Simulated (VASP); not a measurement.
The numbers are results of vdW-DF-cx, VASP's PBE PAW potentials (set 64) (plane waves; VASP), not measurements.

A VASP calculation is set up with these files.

File POSCAR:
```
HgSe
1.0
  0.0000000000   3.1179931184   3.1179931184
  3.1179931184   0.0000000000   3.1179931184
  3.1179931184   3.1179931184   0.0000000000
Hg Se
1 1
direct
  0.0000000000   0.0000000000   0.0000000000
  0.2500000000   0.2500000000   0.2500000000
```

INCAR:
```
# general
SYSTEM   = HgSe
PREC     = Accurate
ENCUT    = 520   # plane-wave cut-off (eV)
LREAL    = .FALSE.   # projection in real space or not
LASPH    = .TRUE.

# electronic loop
EDIFF    = 1E-7   # SCF stop (eV)
NELM     = 100   # most electronic steps
ALGO     = Normal   # blocked Davidson
LMAXMIX  = 6   # l cut-off of mixed one-centre charges

# smearing
ISMEAR   = 1
SIGMA    = 0.1

# functional
GGA      = CX
LUSE_VDW = .TRUE.
AGGAC    = 0.0

# ions
ISIF     = 2

# output
LWAVE    = .FALSE.
LCHARG   = .FALSE.
```

File KPOINTS:
```
Automatic
0
gamma
10 10 10
0 0 0
```

POTCAR, in this order: Hg Se (PBE.64 set). Program: vasp_std.

Output

**OSZICAR**
```
       N       E                     dE             d eps       ncg     rms          rms(c)
DAV:   1     0.118261492974E+03    0.11826E+03   -0.86116E+03  1230   0.122E+03
DAV:   2     0.514466970706E+01   -0.11312E+03   -0.10648E+03  1385   0.278E+02
DAV:   3    -0.104815829502E+00   -0.52495E+01   -0.52106E+01  1457   0.609E+01
DAV:   4    -0.136418260273E+00   -0.31602E-01   -0.31592E-01  1337   0.482E+00
DAV:   5    -0.136596971884E+00   -0.17871E-03   -0.17871E-03  1437   0.348E-01    0.682E+00
DAV:   6     0.155211959627E+00    0.29181E+00   -0.63625E-01  1739   0.121E+01    0.543E+00
DAV:   7     0.163469419118E+00    0.82575E-02   -0.11541E-01  1322   0.283E+00    0.257E+00
DAV:   8     0.164611294656E+00    0.11419E-02   -0.13702E-02  1262   0.168E+00    0.189E-01
DAV:   9     0.164782782459E+00    0.17149E-03   -0.20456E-03  1442   0.698E-01    0.670E-02
DAV:  10     0.164781220557E+00   -0.15619E-05   -0.18623E-04  1292   0.195E-01    0.314E-02
DAV:  11     0.164765148591E+00   -0.16072E-04   -0.56351E-05  1267   0.875E-02    0.174E-02
DAV:  12     0.164767097638E+00    0.19490E-05   -0.90716E-06  1320   0.442E-02    0.563E-03
DAV:  13     0.164766953364E+00   -0.14427E-06   -0.97719E-07  1277   0.685E-03    0.210E-03
DAV:  14     0.164766867920E+00   -0.85444E-07   -0.20931E-07  1244   0.293E-03
   1 F= 0.16476687E+00 E0= 0.16470267E+00  d E =0.192599E-03
```

OUTCAR:
```
------------------------ aborting loop because EDIFF is reached ----------------------------------------
  FORCE on cell =-STRESS in cart. coord.  units (eV):
  Direction    XX          YY          ZZ          XY          YZ          ZX
  --------------------------------------------------------------------------------------
  Total       -0.5183173     -0.5183173     -0.5183173     -0.0000000     -0.0000000     -0.0000000
  in kB      -13.6977997    -13.6977997    -13.6977997     -0.0000000     -0.0000000     -0.0000000
  external PRESSURE =     -13.6977997 kB  Pullay stress =       0.0000000 kB
  volume of cell :       60.63
      direct lattice vectors                 reciprocal lattice vectors
     0.000000000  3.117993118  3.117993118    -0.160359559  0.160359559  0.160359559
     3.117993118  0.000000000  3.117993118     0.160359559 -0.160359559  0.160359559
     3.117993118  3.117993118  0.000000000     0.160359559  0.160359559 -0.160359559
  FREE ENERGIE OF THE ION-ELECTRON SYSTEM (eV)
  ---------------------------------------------------
  free  energy   TOTEN  =         0.1647668679 eV

  energy  without entropy=        0.1645742685  energy(sigma->0) =        0.16470267
```
(Selected blocks of OUTCAR.)

The compound is HgSe in the zinc blende structure. This cell is one point of a volume scan, at 1.03 of the reference volume.
